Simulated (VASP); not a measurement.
```yaml
crystal:
  lattice:
    - [0.00000, 3.36179, 3.36179]
    - [3.36179, 0.00000, 3.36179]
    - [3.36179, 3.36179, 0.00000]
  atoms:
    - { symbol: Sr, position: [0.00000, 0.00000, 0.00000] }
    - { symbol: Te, position: [0.50000, 0.50000, 0.50000] }
```

Method: PBE GGA, VASP's PBE PAW potentials (set 64) (plane waves; VASP 6.6.1). Run with 480 eV cut-off, 6×6×6 Γ-centred mesh, Gaussian smearing of 0.050 eV, potentials Sr_sv Te.

Unless said otherwise, spin-orbit coupling is left out, though it shifts the bands of the heavy elements here.

Each row applies one change to this cell, which was relaxed at other settings and keeps the small stress of the first row; at a fixed cut-off the stress holds a Pulay part, so it need not integrate to ΔE exactly. Stress is in GPa, positive when the cell is compressed; gaps are those on the k-mesh, and 0.00 means metallic.

```
change                                    ΔE (meV/atom)    σxx    σyy    σzz  largest shear component, with its sign (GPa)  largest force (eV/Å)  gap (eV)
----------------------------------------  -------------  -----  -----  -----  --------------------------------------------  --------------------  --------
none                                                0.0   0.01   0.01   0.01                                          0.00                 0.000      1.77
shear strain γ_xy = -1.0 %                          0.2   0.01   0.01   0.01                                          0.15                 0.000      1.74
atom 2 (Te) moved by -0.150 Å along z              13.6  -0.05  -0.05   0.78                                          0.00                 0.373      1.80
atom 2 (Te) moved by -0.200 Å along x              24.7   1.39  -0.09  -0.09                                          0.00                 0.522      1.82
uniaxial strain of +0.5 % along y                   0.2  -0.04  -0.35  -0.04                                          0.00                 0.000      1.78
biaxial strain of -0.5 % in the xz plane            0.6   0.46   0.12   0.46                                          0.00                 0.000      1.74
biaxial strain of +2.0 % in the xz plane              ?      ?      ?      ?                                             ?                     ?         ?
atom 2 (Te) moved by 0.200 Å along y               24.7  -0.09   1.39  -0.09                                          0.00                 0.522      1.82
atom 2 (Te) moved by -0.150 Å along x              13.6   0.78  -0.05  -0.05                                          0.00                 0.373      1.80
```

Q: Fill in the missing entries.

A: 
- biaxial strain of +2.0 % in the xz plane, ΔE (meV/atom): 7.3
- biaxial strain of +2.0 % in the xz plane, σxx: -1.50
- biaxial strain of +2.0 % in the xz plane, σyy: -0.42
- biaxial strain of +2.0 % in the xz plane, σzz: -1.50
- biaxial strain of +2.0 % in the xz plane, largest shear component, with its sign (GPa): 0.00
- biaxial strain of +2.0 % in the xz plane, largest force (eV/Å): 0.000
- biaxial strain of +2.0 % in the xz plane, gap (eV): 1.85

Failed runs are left out, and for metals the shear rows, which the mesh's noise covers.

The compound is SrTe in the rock salt structure.
